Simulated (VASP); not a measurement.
# Which magnetic order does La2Fe2S2O3 take?, part 2 of 3

Wanted: the lowest of several collinear orders of La2Fe2S2O3. The start is a computed cell from the Materials Project.

VASP 6.6.1, plane waves and PAW; the level of theory is named at each step.

Still holding for the runs below: The magnetic state follows from one typed start and may not be the lowest.

So far: The starting structure; Magnetic order, 9 atoms, start order ferro.

### 2. Magnetic order, 9 atoms, start order ferro (continued)

Level of this step: PBE, DFT+U (Fe d 4.5 eV), spin-polarised, from parallel moments; plane waves and PAW (La, Fe, S, O) (VASP).

Spin density in the ac plane of the conventional cell at fractional y = 0.000, with atoms of La and Fe and S and O within 0.2 Å of it.

Values in e/Å³, 24 rows by 14 columns, each cell a mean:
```
0.2 0.1 0.0 0.0 0.2 0.9 1.8 2.1 1.5 0.6 0.1 0.0 0.0 0.1
0.0 0.0 0.0 0.0 0.0 0.0 0.0 0.0 0.0 0.0 0.0 0.0 0.0 0.0
0.0 0.0 0.0 0.0 0.0 0.0 0.0 0.0 0.0 0.0 0.0 0.0 0.0 0.0
0.0 0.0 0.0 0.0 0.0 0.0 0.0 0.0 0.0 0.0 0.0 0.0 0.0 0.0
0.0 0.0 0.0 0.0 0.0 0.0 0.0 0.0 0.0 0.0 0.0 0.0 0.0 0.0
0.0 0.0 0.0 0.0 0.0 0.0 0.0 0.0 0.0 0.0 0.0 0.0 0.0 0.0
0.0 0.0 0.0 0.0 0.0 0.0 0.0 0.0 0.0 0.0 0.0 0.0 0.0 0.0
0.0 0.0 0.0 0.0 0.0 0.0 0.0 0.0 0.0 0.0 0.0 0.0 0.0 0.0
0.0 0.0 0.0 0.0 0.0 0.0 0.0 0.0 0.0 0.0 0.0 0.0 0.0 0.0
0.0 0.0 0.0 0.0 0.0 0.0 0.0 0.0 0.0 0.0 0.0 0.0 0.0 0.0
0.0 0.0 0.0 0.0 0.0 0.1 0.1 0.1 0.1 0.0 0.0 0.0 0.0 0.0
0.0 0.0 0.0 0.0 0.2 1.1 2.7 3.2 2.0 0.6 0.1 0.0 0.0 0.0
0.0 0.0 0.0 0.0 0.2 0.8 1.8 2.1 1.4 0.5 0.1 0.0 0.0 0.0
0.0 0.0 0.0 0.0 0.0 0.0 0.0 0.0 0.0 0.0 0.0 0.0 0.0 0.0
0.0 0.0 0.0 0.0 0.0 0.0 0.0 0.0 0.0 0.0 0.0 0.0 0.0 0.0
0.0 0.0 0.0 0.0 0.0 0.0 0.0 0.0 0.0 0.0 0.0 0.0 0.0 0.0
0.0 0.0 0.0 0.0 0.0 0.0 0.0 0.0 0.0 0.0 0.0 0.0 0.0 0.0
0.0 0.0 0.0 0.0 0.0 0.0 0.0 0.0 0.0 0.0 0.0 0.0 0.0 0.0
0.0 0.0 0.0 0.0 0.0 0.0 0.0 0.0 0.0 0.0 0.0 0.0 0.0 0.0
0.0 0.0 0.0 0.0 0.0 0.0 0.0 0.0 0.0 0.0 0.0 0.0 0.0 0.0
0.0 0.0 0.0 0.0 0.0 0.0 0.0 0.0 0.0 0.0 0.0 0.0 0.0 0.0
0.0 0.0 0.0 0.0 0.0 0.0 0.0 0.0 0.0 0.0 0.0 0.0 0.0 0.0
0.0 0.0 0.0 0.0 0.0 0.1 0.1 0.0 0.1 0.0 0.0 0.0 0.0 0.0
0.2 0.1 0.0 0.0 0.3 1.4 2.8 3.2 2.3 0.9 0.1 0.0 0.1 0.2
```
Columns run along a (4.0 Å), rows up along c (18.2 Å), edges of the conventional cell, whose origin can differ from the input's. Atoms in or near the plane, at fractional coordinates: La at (0.00, 0.18), La at (0.00, 0.82), Fe at (0.50, 0.50), Fe at (0.50, 0.00), S at (0.00, 0.40), S at (0.00, 0.60), O at (0.50, 0.75), O at (0.50, 0.25), O at (0.00, 0.00).

Valence density in the ac plane of the conventional cell at fractional y = 0.000, with atoms of La and Fe and S and O within 0.2 Å of it. It is the smooth field of the valence electrons, not physical close to the nuclei.

Ten steps, logarithmic in the rise over the least value, from '0' (0.0 e/Å³) to '9' (5.7 e/Å³), each cell a mean:
```
98644689853478
22111223211112
33210000000123
66652100013566
56764344334676
65545799864456
00124689863100
11101222211011
55432000012455
35653210124565
55543344333455
22235799864222
33334789863333
56543223223565
46653100124565
54321000012344
00001344321000
11125799864211
66545789864566
46764222234676
66642000013566
22100000000012
43211244321233
98644799864579
```
Columns run along a (4.0 Å), rows up along c (18.2 Å), edges of the conventional cell, whose origin can differ from the input's. Atoms in or near the plane, at fractional coordinates: La at (0.00, 0.18), La at (0.00, 0.82), Fe at (0.50, 0.50), Fe at (0.50, 0.00), S at (0.00, 0.40), S at (0.00, 0.60), O at (0.50, 0.75), O at (0.50, 0.25), O at (0.00, 0.00).

The largest moment at the end is 3.70 μB, and the moments of the cell sum to 8.00 μB.

### 3. Magnetic order, 9 atoms, start order antiferro

This step: PBE, DFT+U (Fe d 4.5 eV), spin-polarised, from moments of both signs; plane waves and PAW (La, Fe, S, O) (VASP 6.6.1).

Input file INCAR:

```
SYSTEM = La2Fe2S2O3
PREC = Normal
ENCUT = 480
EDIFF = 1E-06
NELM = 150
ISMEAR = -1
SIGMA = 0.05
LREAL = .FALSE.
ALGO = Normal
GGA = PE
NBANDS = 43
ISPIN = 2
MAGMOM = 0 0 4 -4 0 0 0 0 0
LDAU = .TRUE.
LDAUTYPE = 2
LDAUL = -1 2 -1 -1
LDAUU = 0 4.5 0 0
LDAUJ = 0 0 0 0
LDAUPRINT = 1
LASPH = .TRUE.
LMAXMIX = 6
AMIX = 0.2
BMIX = 1E-04
AMIX_MAG = 0.8
BMIX_MAG = 1E-04
LORBIT = 11
LWAVE = .FALSE.
LCHARG = .TRUE.
KPAR = 4
```

Input file POSCAR:

```
La2Fe2S2O3
1.0
   -2.0238770000      2.0238770000      9.0922220000
    2.0238770000     -2.0238770000      9.0922220000
    2.0238770000      2.0238770000     -9.0922220000
La Fe S O
2 2 2 3
Direct
    0.1818010000      0.1818010000      0.0000000000
    0.8181990000      0.8181990000      0.0000000000
    0.5000000000      0.0000000000      0.5000000000
    0.0000000000      0.5000000000      0.5000000000
    0.4049150000      0.4049150000      0.0000000000
    0.5950850000      0.5950850000      0.0000000000
    0.7500000000      0.2500000000      0.5000000000
    0.2500000000      0.7500000000      0.5000000000
    0.0000000000      0.0000000000      0.0000000000
```

Input file KPOINTS:

```
Automatic mesh
0
Gamma
8 8 8
0 0 0
```

PAW data sets: La, Fe, S and O (PBE family, release 64).

Launch:

```sh
mpirun -np 4 vasp_std
```

What it wrote:

```text
[... set-up lines as in an earlier step ...]
 entering main loop
       N       E                     dE             d eps       ncg     rms          rms(c)
DAV:   1     0.752411959619E+03    0.75241E+03   -0.25258E+04 10260   0.211E+03
DAV:   2     0.168910138600E+03   -0.58350E+03   -0.55168E+03 11588   0.422E+02
DAV:   3    -0.332753158523E+02   -0.20219E+03   -0.19511E+03 15574   0.228E+02
DAV:   4    -0.729869363285E+02   -0.39712E+02   -0.38429E+02 18615   0.108E+02
DAV:   5    -0.769855691273E+02   -0.39986E+01   -0.39419E+01 17802   0.357E+01    0.304E+01
DAV:   6    -0.666806231842E+02    0.10305E+02   -0.28557E+02 17600   0.961E+01    0.523E+01
DAV:   7    -0.625306877821E+02    0.41499E+01   -0.12597E+02 16270   0.963E+01    0.182E+01
DAV:   8    -0.636446692807E+02   -0.11140E+01   -0.15653E+01 18952   0.284E+01    0.149E+01
DAV:   9    -0.643833800710E+02   -0.73871E+00   -0.10148E+01 18272   0.236E+01    0.119E+01
DAV:  10    -0.644765280370E+02   -0.93148E-01   -0.13173E+00 16840   0.861E+00    0.949E+00
DAV:  11    -0.645542960015E+02   -0.77768E-01   -0.14281E+00 16704   0.695E+00    0.379E+00
DAV:  12    -0.644940311434E+02    0.60265E-01   -0.18311E-01 16224   0.507E+00    0.271E+00
DAV:  13    -0.644294718302E+02    0.64559E-01   -0.20957E-01 16000   0.620E+00    0.104E+00
DAV:  14    -0.644341450671E+02   -0.46732E-02   -0.11105E-01 18312   0.220E+00    0.640E-01
DAV:  15    -0.644329940534E+02    0.11510E-02   -0.14768E-02 18424   0.124E+00    0.367E-01
DAV:  16    -0.644345479378E+02   -0.15539E-02   -0.15153E-02 17808   0.790E-01    0.236E-01
DAV:  17    -0.644347999771E+02   -0.25204E-03   -0.56713E-03 17288   0.817E-01    0.136E-01
DAV:  18    -0.644348248056E+02   -0.24828E-04   -0.27324E-03 17808   0.347E-01    0.883E-02
DAV:  19    -0.644347292187E+02    0.95587E-04   -0.36165E-04 19136   0.176E-01    0.520E-02
DAV:  20    -0.644347476736E+02   -0.18455E-04   -0.67377E-04 16808   0.258E-01    0.331E-02
DAV:  21    -0.644347433615E+02    0.43121E-05   -0.16753E-04 16424   0.920E-02    0.312E-02
DAV:  22    -0.644347451105E+02   -0.17490E-05   -0.12837E-04 17776   0.590E-02    0.255E-02
DAV:  23    -0.644347367291E+02    0.83814E-05   -0.48836E-05 15736   0.987E-02    0.913E-03
DAV:  24    -0.644347370133E+02   -0.28413E-06   -0.18046E-05 16936   0.267E-02    0.552E-03
DAV:  25    -0.644347366858E+02    0.32745E-06   -0.17799E-06  9832   0.190E-02
   1 F= -.64434737E+02 E0= -.64434737E+02  d E =-.582094E-10  mag=    -0.0000
```

It took 15 min on 4 MPI ranks of Intel Xeon Platinum 8175M at 2.50GHz (Skylake/Cascade Lake), shared host; peak memory 3.7 GiB; 62 min of CPU time.

From OUTCAR (step 3):

```text
The static configuration has the point symmetry D_4h.

 Found     59 irreducible k-points:

   NELECT =      68.0000    total number of electrons

atom =   3  type =  2  l = 2

 onsite density matrix

spin component  1

  0.9626  0.0000 -0.0000  0.0000  0.0000
  0.0000  0.9706 -0.0000  0.0000  0.0000
 -0.0000 -0.0000  0.9633 -0.0000  0.0290
  0.0000  0.0000 -0.0000  0.9809  0.0000
  0.0000  0.0000  0.0290  0.0000  0.9975

spin component  2

  0.0443 -0.0000  0.0000 -0.0000  0.0000
 -0.0000  0.0373 -0.0000  0.0000  0.0000
  0.0000 -0.0000  0.7627  0.0000 -0.3127
 -0.0000  0.0000  0.0000  0.0838 -0.0000
  0.0000  0.0000 -0.3127 -0.0000  0.3210

 occupancies and eigenvectors

  o =  0.0373  v =  0.0000  0.0000  0.0000  0.0000  0.0000  0.0000  1.0000 -0.0000 -0.0000 -0.0000      0.0000  0.0000  0.0000  0.0000  0.0000  0.0000  0.0000  0.0000  0.0000  0.0000
  o =  0.0443  v =  0.0000  0.0000  0.0000  0.0000  0.0000  1.0000  0.0000  0.0000  0.0000  0.0000      0.0000  0.0000  0.0000  0.0000  0.0000  0.0000  0.0000  0.0000  0.0000  0.0000
  o =  0.0838  v =  0.0000  0.0000  0.0000  0.0000  0.0000  0.0000 -0.0000 -0.0000 -1.0000 -0.0000      0.0000  0.0000  0.0000  0.0000  0.0000  0.0000  0.0000  0.0000  0.0000  0.0000
  o =  0.1590  v =  0.0000  0.0000  0.0000  0.0000  0.0000  0.0000 -0.0000 -0.4600  0.0000 -0.8879      0.0000  0.0000  0.0000  0.0000  0.0000  0.0000  0.0000  0.0000  0.0000  0.0000
  o =  0.9247  v =  0.0000  0.0000  0.0000  0.0000  0.0000  0.0000  0.0000 -0.8879  0.0000  0.4600      0.0000  0.0000  0.0000  0.0000  0.0000  0.0000  0.0000  0.0000  0.0000  0.0000
  o =  0.9468  v =  0.0000  0.0000  0.8685  0.0000 -0.4956  0.0000  0.0000  0.0000  0.0000  0.0000      0.0000  0.0000  0.0000  0.0000  0.0000  0.0000  0.0000  0.0000  0.0000  0.0000
  o =  0.9626  v =  1.0000  0.0000  0.0000  0.0000  0.0000  0.0000  0.0000  0.0000  0.0000  0.0000      0.0000  0.0000  0.0000  0.0000  0.0000  0.0000  0.0000  0.0000  0.0000  0.0000
  o =  0.9706  v =  0.0000 -1.0000  0.0000  0.0000 -0.0000  0.0000  0.0000  0.0000  0.0000  0.0000      0.0000  0.0000  0.0000  0.0000  0.0000  0.0000  0.0000  0.0000  0.0000  0.0000
  o =  0.9809  v =  0.0000 -0.0000  0.0000 -1.0000 -0.0000  0.0000  0.0000  0.0000  0.0000  0.0000      0.0000  0.0000  0.0000  0.0000  0.0000  0.0000  0.0000  0.0000  0.0000  0.0000
  o =  1.0140  v =  0.0000 -0.0000  0.4956 -0.0000  0.8685  0.0000  0.0000  0.0000  0.0000  0.0000      0.0000  0.0000  0.0000  0.0000  0.0000  0.0000  0.0000  0.0000  0.0000  0.0000

atom =   4  type =  2  l = 2

 onsite density matrix

spin component  1

  0.0443  0.0000  0.0000 -0.0000 -0.0000
  0.0000  0.0838 -0.0000  0.0000  0.0000
  0.0000 -0.0000  0.7627 -0.0000  0.3127
 -0.0000  0.0000 -0.0000  0.0373 -0.0000
 -0.0000  0.0000  0.3127 -0.0000  0.3210

spin component  2

  0.9626 -0.0000  0.0000  0.0000 -0.0000
 -0.0000  0.9809  0.0000  0.0000 -0.0000
  0.0000  0.0000  0.9633 -0.0000 -0.0290
  0.0000  0.0000 -0.0000  0.9706  0.0000
 -0.0000 -0.0000 -0.0290  0.0000  0.9975

 occupancies and eigenvectors

  o =  0.0373  v =  0.0000 -0.0000 -0.0000 -1.0000  0.0000  0.0000  0.0000  0.0000  0.0000  0.0000      0.0000  0.0000  0.0000  0.0000  0.0000  0.0000  0.0000  0.0000  0.0000  0.0000
  o =  0.0443  v =  1.0000  0.0000  0.0000  0.0000  0.0000  0.0000  0.0000  0.0000  0.0000  0.0000      0.0000  0.0000  0.0000  0.0000  0.0000  0.0000  0.0000  0.0000  0.0000  0.0000
  o =  0.0838  v =  0.0000  1.0000 -0.0000 -0.0000  0.0000  0.0000  0.0000  0.0000  0.0000  0.0000      0.0000  0.0000  0.0000  0.0000  0.0000  0.0000  0.0000  0.0000  0.0000  0.0000
  o =  0.1590  v =  0.0000 -0.0000 -0.4600  0.0000  0.8879  0.0000  0.0000  0.0000  0.0000  0.0000      0.0000  0.0000  0.0000  0.0000  0.0000  0.0000  0.0000  0.0000  0.0000  0.0000
  o =  0.9247  v =  0.0000 -0.0000  0.8879  0.0000  0.4600  0.0000  0.0000  0.0000  0.0000  0.0000      0.0000  0.0000  0.0000  0.0000  0.0000  0.0000  0.0000  0.0000  0.0000  0.0000
  o =  0.9468  v =  0.0000  0.0000  0.0000  0.0000  0.0000  0.0000 -0.0000  0.8685  0.0000  0.4956      0.0000  0.0000  0.0000  0.0000  0.0000  0.0000  0.0000  0.0000  0.0000  0.0000
  o =  0.9626  v =  0.0000  0.0000  0.0000  0.0000  0.0000  1.0000  0.0000  0.0000  0.0000  0.0000      0.0000  0.0000  0.0000  0.0000  0.0000  0.0000  0.0000  0.0000  0.0000  0.0000
  o =  0.9706  v =  0.0000  0.0000  0.0000  0.0000  0.0000  0.0000  0.0000 -0.0000  1.0000 -0.0000      0.0000  0.0000  0.0000  0.0000  0.0000  0.0000  0.0000  0.0000  0.0000  0.0000
  o =  0.9809  v =  0.0000  0.0000  0.0000  0.0000  0.0000  0.0000  1.0000  0.0000 -0.0000  0.0000      0.0000  0.0000  0.0000  0.0000  0.0000  0.0000  0.0000  0.0000  0.0000  0.0000
  o =  1.0140  v =  0.0000  0.0000  0.0000  0.0000  0.0000  0.0000 -0.0000 -0.4956 -0.0000  0.8685      0.0000  0.0000  0.0000  0.0000  0.0000  0.0000  0.0000  0.0000  0.0000  0.0000

 E-fermi :   6.7314

 spin component 1
 k-point     1 :       0.0000    0.0000    0.0000
  band No.  band energies     occupation
    ...
     30       4.7487      1.00000
     31       5.0972      1.00000
     32       5.1202      1.00000
     33       5.4100      1.00000
     34       5.5335      1.00000
     35       8.6222      0.00000
     36       8.6553      0.00000
     37       8.7175      0.00000
     38       8.8952      0.00000
     39       9.2543      0.00000
    ...

 k-point     2 :       0.1250    0.0000    0.0000
  band No.  band energies     occupation
    ...
     30       4.6116      1.00000
     31       4.9915      1.00000
     32       5.0630      1.00000
     33       5.3998      1.00000
     34       5.4477      1.00000
     35       8.5931      0.00000
     36       8.7708      0.00000
     37       8.8143      0.00000
     38       8.8661      0.00000
     39       9.3224      0.00000
    ...

 k-point     3 :       0.2500    0.0000    0.0000
  band No.  band energies     occupation
    ...
     30       4.5002      1.00000
     31       4.7087      1.00000
     32       5.1898      1.00000
     33       5.3256      1.00000
     34       5.3857      1.00000
     35       8.4964      0.00000
     36       8.6430      0.00000
     37       8.8678      0.00000
     38       9.1713      0.00000
     39       9.4152      0.00000
    ...

 k-point     4 :       0.3750    0.0000    0.0000
  band No.  band energies     occupation
    ...
     30       4.5561      1.00000
     31       4.5883      1.00000
     32       4.9470      1.00000
     33       5.3916      1.00000
     34       5.4457      1.00000
     35       8.3541      0.00000
     36       8.4908      0.00000
     37       8.7656      0.00000
     38       9.3911      0.00000
     39       9.5097      0.00000
    ...

  Total        0.9510675      0.9510675      0.1010491      0.0000000     -0.0000000      0.0000000
  in kB       10.2287764     10.2287764      1.0867875      0.0000000     -0.0000000      0.0000000
  external PRESSURE =       7.1814468 kB  Pullay stress =       0.0000000 kB

 POSITION                                       TOTAL-FORCE (eV/Angst)
 -----------------------------------------------------------------------------------
      0.00000      0.00000      3.30595        -0.000000     -0.000000      0.048604
      0.00000      0.00000     14.87849         0.000000      0.000000     -0.048604
      0.00000      2.02388      0.00000         0.000000      0.000000      0.000000
      2.02388      0.00000      0.00000         0.000000      0.000000      0.000000
      0.00000      0.00000      7.36315         0.000000      0.000000      0.123567
      0.00000      0.00000     10.82129        -0.000000     -0.000000     -0.123567
      0.00000      2.02388      4.54611         0.000000      0.000000      0.000000
      2.02388      0.00000      4.54611         0.000000      0.000000      0.000000
      0.00000      0.00000      0.00000         0.000000      0.000000      0.000000
 -----------------------------------------------------------------------------------
    total drift:                                0.000000     -0.000000      0.000000

  FREE ENERGIE OF THE ION-ELECTRON SYSTEM (eV)
  ---------------------------------------------------
  free  energy   TOTEN  =       -64.4347366858 eV

  energy  without entropy=      -64.4347366858  energy(sigma->0) =      -64.43473669

 total charge
# of ion       s       p       d       f       tot
--------------------------------------------------
    1        2.017   5.680   0.637   0.236   8.570
    2        2.017   5.680   0.637   0.236   8.570
    3        0.312   0.366   6.102   0.000   6.780
    4        0.312   0.366   6.102   0.000   6.780
    5        1.322   2.419   0.000   0.000   3.741
    6        1.322   2.419   0.000   0.000   3.741
    7        1.574   3.468   0.000   0.000   5.042
    8        1.574   3.468   0.000   0.000   5.042
    9        1.560   3.482   0.000   0.000   5.043
--------------------------------------------------
tot         12.011  27.350  13.477   0.472  53.310

 magnetization (x)
# of ion       s       p       d       f       tot
--------------------------------------------------
    1        0.000   0.000   0.000   0.000   0.000
    2        0.000   0.000   0.000   0.000   0.000
    3        0.031   0.026   3.620   0.000   3.677
    4       -0.031  -0.026  -3.620   0.000  -3.677
    5        0.000   0.000   0.000   0.000   0.000
    6        0.000   0.000   0.000   0.000   0.000
    7        0.000   0.000   0.000   0.000   0.000
    8        0.000   0.000   0.000   0.000   0.000
    9        0.000   0.000   0.000   0.000   0.000
--------------------------------------------------
tot          0.000   0.000   0.000   0.000   0.000

[... 8 parts as in an earlier step ...]

[... 9 further parts left out ...]
```

This step gave:

```
electronic cycles              : 25
free energy (TOTEN)            : -64.4347 eV
Fermi energy                   : 6.731 eV
gap on the k-mesh              : 2.635 eV
least direct gap on the k-mesh : 2.823 eV
```

Spin moment in the PAW sphere by atom:

| atom | spin moment in the PAW sphere (μB) |
| --- | --- |
| La1 | 0.00 |
| La2 | 0.00 |
| Fe3 | 3.68 |
| Fe4 | -3.68 |
| S5 | 0.00 |
| S6 | 0.00 |
| O7 | 0.00 |
| O8 | 0.00 |
| O9 | 0.00 |

Force by atom:

| atom | x (eV/Å) | y (eV/Å) | z (eV/Å) | size |
| --- | --- | --- | --- | --- |
| La1 | 0.000 | 0.000 | 0.049 | 0.049 |
| La2 | 0.000 | 0.000 | -0.049 | 0.049 |
| Fe3 | 0.000 | 0.000 | 0.000 | 0.000 |
| Fe4 | 0.000 | 0.000 | 0.000 | 0.000 |
| S5 | 0.000 | 0.000 | 0.124 | 0.124 |
| S6 | 0.000 | 0.000 | -0.124 | 0.124 |
| O7 | 0.000 | 0.000 | 0.000 | 0.000 |
| O8 | 0.000 | 0.000 | 0.000 | 0.000 |
| O9 | 0.000 | 0.000 | 0.000 | 0.000 |

Spin density in the ac plane of the conventional cell at fractional y = 0.000, with atoms of La and Fe and S and O within 0.2 Å of it.

Ten even steps from '_' (-3.2 e/Å³) to '@' (3.2 e/Å³), each cell a mean:
```
++++++====--::..::====++++++
++++++++++==++++====++++++++
++++++++++++++++++++++++++++
++++++++++++++++++++++++++++
++++++++++++++++++++++++++++
++++++++++++++++++++++++++++
++++++++++++++++++++++++++++
++++++++++++++++++++++++++++
++++++++++++++++++++++++++++
++++++++++++++++++++++++++++
++++==++++++++++++++++++==++
++++++++++**@@@@%%++++++++++
++++++++++**##%%##++++++++++
++++==++++++++++++++++====++
++++++++++++++++++++++++++++
++++++++++++++++++++++++++++
++++++++++++++++++++++++++++
++++++++++++++++++++++++++++
++++++++++++++++++++++++++++
++++++++++++++++++++++++++++
++++++++++++++++++++++++++++
++++++++++++++++++++++++++++
++++++++==============++++++
++++++====::____..--==++++++
```
Columns run along a (4.0 Å), rows up along c (18.2 Å), edges of the conventional cell, whose origin can differ from the input's. Atoms in or near the plane, at fractional coordinates: La at (0.00, 0.18), La at (0.00, 0.82), Fe at (0.50, 0.50), Fe at (0.50, 0.00), S at (0.00, 0.40), S at (0.00, 0.60), O at (0.50, 0.75), O at (0.50, 0.25), O at (0.00, 0.00).

[end of part 2 of 3]

[Lines on the potential files, build, host, timing and source positions are cut from VASP's logs without a mark.]

[Logs are printed without paths, hosts, clocks, repeated set-up lines and the standing remarks that a program may print on its own settings, such as how far it seeks lower states.]

[Hosts, paths, dates, database ids (printed as entryN), source tags and the programs' standing remarks are cut or masked in the printed files.]

[Runs that stopped without an error message from VASP are left out.]

[In band tables of VASP the shares of atoms and orbitals are scaled to a sum of 1 inside the atoms' spheres.]
